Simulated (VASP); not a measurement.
These are PBE GGA, VASP's PBE PAW potentials (set 64) (plane waves; VASP) values and carry that method's errors.

The input files of a VASP run:

### KPOINTS
```
Automatic mesh
0
Gamma
5 6 1
0 0 0
```

INCAR:
```
SYSTEM = W16S
PREC = Normal
ENCUT = 400
EDIFF = 1E-5
NELM = 100
ALGO = Normal
LREAL = .FALSE.
LASPH = .TRUE.
ISMEAR = 1
SIGMA = 0.1
GGA = PE
LMAXMIX = 6
LWAVE = .TRUE.
LCHARG = .FALSE.
NELMIN = 4
LDIPOL = .TRUE.
IDIPOL = 3
DIPOL = 0.5 0.5 0.5
IBRION = 2
ISIF = 2
NSW = 120
EDIFFG = -0.03
```

**POSCAR**
```
W16S
1
    6.3448992463    -0.0000000000    -0.0000000000
    3.1724496231     4.4865214264    -0.0000000000
    0.0000000000     0.0000000000    20.7849381959
W S
16 1
Direct
  0.7505112157   0.4995801030   0.3415947927
  0.2507512946   0.4998725273   0.3419183771
  0.7492487054   0.0001274727   0.3419183771
  0.2494887843   0.0004198970   0.3415947927
  0.9995485865   0.0011772113   0.4455850511
  0.4996046957   0.9998971253   0.4458228496
  0.0004514135   0.4988227887   0.4455850511
  0.5003953043   0.5001028747   0.4458228496
  0.7520713560   0.4962648850   0.5546945024
  0.2488707121   0.5050737620   0.5541372870
  0.7511292879   0.9949262380   0.5541372870
  0.2479286440   0.0037351150   0.5546945024
  0.0012025664   0.9924877038   0.6622126703
  0.5049046081   0.9948037868   0.6570225624
  0.9987974336   0.5075122962   0.6622126703
  0.4950953919   0.5051962132   0.6570225624
  0.0000000000   0.2500000000   0.7526378146
```

POTCAR, in this order: W S (PBE.64 set). Program: vasp_std.

Output

OUTCAR:
```
 ion  position               nearest neighbor table
   1  0.751  0.500  0.342-   7 2.68   8 2.68   4 2.74   3 2.75   3 2.75   4 2.75   5 3.11   6 3.12
                             2 3.17   2 3.17
   2  0.251  0.500  0.342-   8 2.68   7 2.68   3 2.74   4 2.75   4 2.75   3 2.75   6 3.11   5 3.11
                             1 3.17   1 3.17
   3  0.749  0.000  0.342-   6 2.68   5 2.68   2 2.74   1 2.75   1 2.75   2 2.75   8 3.11   7 3.11
                             4 3.17   4 3.17
   4  0.249  0.000  0.342-   5 2.68   6 2.68   1 2.74   2 2.75   2 2.75   1 2.75   7 3.11   8 3.12
                             3 3.17   3 3.17
   5  1.000  0.001  0.446-   3 2.68   4 2.68   7 2.74   8 2.74   8 2.75   7 2.76  11 2.76  12 2.77
                             1 3.11   2 3.11   6 3.17  10 3.17   9 3.17   6 3.18
   6  0.500  1.000  0.446-   3 2.68   4 2.68   7 2.74   8 2.74  11 2.75   8 2.75   7 2.75  12 2.76
                             2 3.11   1 3.12   5 3.17   5 3.18  10 3.19   9 3.20
   7  0.000  0.499  0.446-   2 2.68   1 2.68   5 2.74   6 2.74   6 2.75   5 2.76  10 2.76   9 2.77
                             4 3.11   3 3.11   8 3.17  11 3.17  12 3.17   8 3.18
   8  0.500  0.500  0.446-   2 2.68   1 2.68   5 2.74   6 2.74  10 2.75   6 2.75   5 2.75   9 2.76
                             3 3.11   4 3.12   7 3.17   7 3.18  11 3.19  12 3.20
   9  0.752  0.496  0.555-  16 2.66  12 2.72  11 2.74  15 2.75  11 2.76   8 2.76   7 2.77  12 2.78
                            14 3.09  10 3.17   5 3.17  13 3.18  10 3.18   6 3.20
  10  0.249  0.505  0.554-  16 2.65  11 2.72  12 2.74  15 2.75   8 2.75  12 2.76   7 2.76  11 2.77
                            14 3.13  13 3.14   9 3.17   5 3.17   9 3.18   6 3.19
  11  0.751  0.995  0.554-  14 2.65  10 2.72   9 2.74  13 2.75   6 2.75   9 2.76   5 2.76  10 2.77
                            16 3.13  15 3.14  12 3.17   7 3.17  12 3.18   8 3.19
  12  0.248  0.004  0.555-  14 2.66   9 2.72  10 2.74  13 2.75  10 2.76   6 2.76   5 2.77   9 2.78
                            16 3.09  11 3.17   7 3.17  15 3.18  11 3.18   8 3.20
  13  0.001  0.992  0.662-  17 2.35  15 2.67  16 2.70  11 2.75  12 2.75  16 2.80  15 2.82  10 3.14
                            14 3.14   9 3.18  14 3.21
  14  0.505  0.995  0.657-  11 2.65  12 2.66  15 2.70  16 2.73  16 2.77  15 2.80   9 3.09  10 3.13
                            13 3.14  13 3.21
  15  0.999  0.508  0.662-  17 2.35  13 2.67  14 2.70  10 2.75   9 2.75  14 2.80  13 2.82  11 3.14
                            16 3.14  12 3.18  16 3.21
  16  0.495  0.505  0.657-  10 2.65   9 2.66  13 2.70  14 2.73  14 2.77  13 2.80  12 3.09  11 3.13
                            15 3.14  15 3.21
  17  0.000  0.250  0.753-  13 2.35  15 2.35
  LATTYP: Found a base centered orthorhombic cell.
 ALAT       =     6.3448992463
 B/A-ratio  =     1.4142136076
 C/A-ratio  =     3.2758500000
 Subroutine PRICEL returns:
 Original cell was already a primitive cell.
...
```

**OSZICAR**
```
       N       E                     dE             d eps       ncg     rms          rms(c)
DAV:   1     0.467374994399E+03    0.46737E+03   -0.34811E+04  1952   0.111E+03
DAV:   2    -0.147746904652E+03   -0.61512E+03   -0.59599E+03  2715   0.267E+02
DAV:   3    -0.209838639389E+03   -0.62092E+02   -0.60315E+02  2369   0.819E+01
DAV:   4    -0.215192444082E+03   -0.53538E+01   -0.52497E+01  3224   0.203E+01
DAV:   5    -0.215426531392E+03   -0.23409E+00   -0.22881E+00  3000   0.424E+00    0.769E+01
DAV:   6    -0.207376581985E+03    0.80499E+01   -0.32456E+01  2912   0.167E+01    0.393E+01
DAV:   7    -0.234779340241E+03   -0.27403E+02   -0.20376E+02  3439   0.477E+01    0.231E+01
DAV:   8    -0.235137443231E+03   -0.35810E+00   -0.49240E+02  3617   0.578E+01    0.231E+01
DAV:   9    -0.198778702891E+03    0.36359E+02   -0.19565E+02  3544   0.420E+01    0.701E+00
DAV:  10    -0.202972824127E+03   -0.41941E+01   -0.49727E+01  3224   0.168E+01    0.400E+00
DAV:  11    -0.203216125342E+03   -0.24330E+00   -0.39115E+00  3048   0.550E+00    0.312E+00
DAV:  12    -0.203227459942E+03   -0.11335E-01   -0.42934E-01  3088   0.179E+00    0.260E+00
DAV:  13    -0.203202661620E+03    0.24798E-01   -0.97722E-02  3432   0.836E-01    0.156E+00
DAV:  14    -0.203203052544E+03   -0.39092E-03   -0.14702E-01  3000   0.119E+00    0.118E+00
DAV:  15    -0.203194296544E+03    0.87560E-02   -0.45060E-02  2800   0.729E-01    0.115E+00
DAV:  16    -0.203193224079E+03    0.10725E-02   -0.55130E-03  2864   0.244E-01    0.909E-01
DAV:  17    -0.203189502569E+03    0.37215E-02   -0.67634E-03  3296   0.275E-01    0.535E-01
DAV:  18    -0.203189528924E+03   -0.26355E-04   -0.22761E-03  2544   0.166E-01    0.365E-01
DAV:  19    -0.203188585541E+03    0.94338E-03   -0.18675E-03  3608   0.152E-01    0.202E-01
DAV:  20    -0.203188545285E+03    0.40256E-04   -0.34515E-04  2736   0.635E-02    0.140E-01
DAV:  21    -0.203188463754E+03    0.81531E-04   -0.25127E-04  3112   0.516E-02    0.661E-02
DAV:  22    -0.203188440656E+03    0.23098E-04   -0.24432E-04  3064   0.529E-02    0.348E-02
DAV:  23    -0.203188473902E+03   -0.33245E-04   -0.37884E-05  1880   0.247E-02    0.291E-02
DAV:  24    -0.203188506090E+03   -0.32188E-04   -0.14777E-05  1560   0.140E-02    0.223E-02
DAV:  25    -0.203188550397E+03   -0.44307E-04   -0.18962E-05  1464   0.153E-02    0.228E-02
DAV:  26    -0.203188587127E+03   -0.36730E-04   -0.11305E-05  1296   0.152E-02    0.187E-02
DAV:  27    -0.203188605123E+03   -0.17997E-04   -0.43930E-06  1296   0.759E-03    0.217E-02
DAV:  28    -0.203188625199E+03   -0.20076E-04   -0.21449E-06  1264   0.595E-03    0.172E-02
DAV:  29    -0.203188671608E+03   -0.46409E-04   -0.60610E-06  1304   0.897E-03    0.111E-02
DAV:  30    -0.203188687210E+03   -0.15602E-04   -0.27415E-06  1216   0.747E-03    0.944E-03
DAV:  31    -0.203188698150E+03   -0.10940E-04   -0.26461E-06  1232   0.570E-03    0.440E-03
DAV:  32    -0.203188699915E+03   -0.17654E-05   -0.12020E-06  1216   0.503E-03
   1 F= -.20318870E+03 E0= -.20318584E+03  d E =-.203189E+03
       N       E                     dE             d eps       ncg     rms          rms(c)
DAV:   1    -0.203188969029E+03   -0.27088E-03   -0.87297E-02  2032   0.981E-01    0.950E-02
DAV:   2    -0.203189284012E+03   -0.31498E-03   -0.28679E-03  2912   0.189E-01    0.867E-02
DAV:   3    -0.203189893443E+03   -0.60943E-03   -0.57702E-03  3400   0.261E-01    0.129E-01
DAV:   4    -0.203189106037E+03    0.78741E-03   -0.29189E-03  3368   0.187E-01    0.428E-02
DAV:   5    -0.203189117287E+03   -0.11250E-04   -0.17721E-04  2976   0.448E-02    0.323E-02
DAV:   6    -0.203189104738E+03    0.12549E-04   -0.76143E-05  2384   0.324E-02    0.925E-03
DAV:   7    -0.203189105021E+03   -0.28342E-06   -0.12072E-05  1344   0.154E-02
   2 F= -.20318911E+03 E0= -.20318634E+03  d E =-.405106E-03
```

### OUTCAR
```
------------------------ aborting loop because EDIFF is reached ----------------------------------------
  FORCE on cell =-STRESS in cart. coord.  units (eV):
  Direction    XX          YY          ZZ          XY          YZ          ZX
  --------------------------------------------------------------------------------------
  Total      -17.3356593     -8.3406606     -0.5900917      1.1682230      0.0000000      0.0000000
  in kB      -46.9426638    -22.5854015     -1.5978901      3.1633929      0.0000000      0.0000000
  external PRESSURE =     -23.7086518 kB  Pullay stress =       0.0000000 kB
  volume of cell :      591.67
      direct lattice vectors                 reciprocal lattice vectors
     6.344899246  0.000000000  0.000000000     0.157606916 -0.111444915  0.000000000
     3.172449623  4.486521426  0.000000000     0.000000000  0.222889830  0.000000000
     0.000000000  0.000000000 20.784938196     0.000000000  0.000000000  0.048111762
 POSITION                                       TOTAL-FORCE (eV/Angst)
 -----------------------------------------------------------------------------------
      6.34663      2.24180      7.10027        -0.000596      0.001591      0.017788
      3.17629      2.24318      7.10787        -0.004564      0.001725      0.009490
      4.75484      0.00008      7.10787         0.004564     -0.001725      0.009490
      1.58450      0.00146      7.10027         0.000596     -0.001591      0.017788
      6.34472      0.00378      9.26228         0.007541      0.007657      0.005937
      6.34326      4.48647      9.26696        -0.006564      0.000811     -0.003215
      1.58640      2.23948      9.26228        -0.007541     -0.007657      0.005937
      4.76031      2.24332      9.26696         0.006564     -0.000811     -0.003215
      6.34543      2.22734     11.52808         0.002951     -0.006464     -0.002190
      3.18235      2.26584     11.51681        -0.003377     -0.003189      0.006059
      7.92123      4.46394     11.51681         0.003377      0.003189      0.006059
      1.58570      0.01592     11.52808        -0.002951      0.006464     -0.002190
      3.15579      4.45178     13.76419        -0.005798     -0.012090     -0.025806
      6.35961      4.46369     13.65672        -0.000684      0.005779      0.003340
      7.94778      2.27801     13.76419         0.005798      0.012090     -0.025806
      4.74396      2.26609     13.65672         0.000684     -0.005779      0.003340
      0.79311      1.12163     15.64089        -0.000000     -0.000000     -0.022804
 -----------------------------------------------------------------------------------
    total drift:                                0.000000      0.000000      0.001540
  FREE ENERGIE OF THE ION-ELECTRON SYSTEM (eV)
  ---------------------------------------------------
  free  energy   TOTEN  =      -203.1891050211 eV

  energy  without entropy=     -203.1807978909  energy(sigma->0) =     -203.18633598

 reached required accuracy - stopping structural energy minimisation
```
(Selected blocks of OUTCAR.)

**CONTCAR**
```
W16S
   1.00000000000000
     6.3448992462999998    0.0000000000000000    0.0000000000000000
     3.1724496230999999    4.4865214264000004    0.0000000000000000
     0.0000000000000000    0.0000000000000000   20.7849381959000006
  W               S
    16     1
Direct
     0.7504355455626859    0.4996739189092469    0.3416062682615438
     0.2506142418799193    0.4999812911216331    0.3419723092416382
     0.7493857581200807    0.0000187088783669    0.3419723092416382
     0.2495644544373141    0.0003260810907531    0.3416062682615438
     0.9995508419166333    0.0008419806039451    0.4456248028546710
     0.4997481507087325    0.9999878937235787    0.4458499109437364
     0.0004491580833667    0.4991580193960549    0.4456248028546710
     0.5002518492912675    0.5000121062764213    0.4458499109437364
     0.7518570466136019    0.4964519541166743    0.5546361403563582
     0.2490435671670977    0.5050323016563448    0.5540940023286176
     0.7509564328329023    0.9949676983436552    0.5540940023286176
     0.2481429533863982    0.0035480458833258    0.5546361403563582
     0.0012464617003644    0.9922557429045810    0.6622194432127922
     0.5048627233166691    0.9949118286868871    0.6570488408246328
     0.9987535382996356    0.5077442570954190    0.6622194432127922
     0.4951372766833309    0.5050881713131129    0.6570488408246328
     0.0000000000000000    0.2500000000000000    0.7525105637520169
```

The cell is a thin slab with vacuum, built from W (bcc): (110) face, S adsorbed on the short-bridge site. The twofold symmetry keeps S from moving sideways, so this relaxation doesn't show that the site is a minimum or the preferred one.
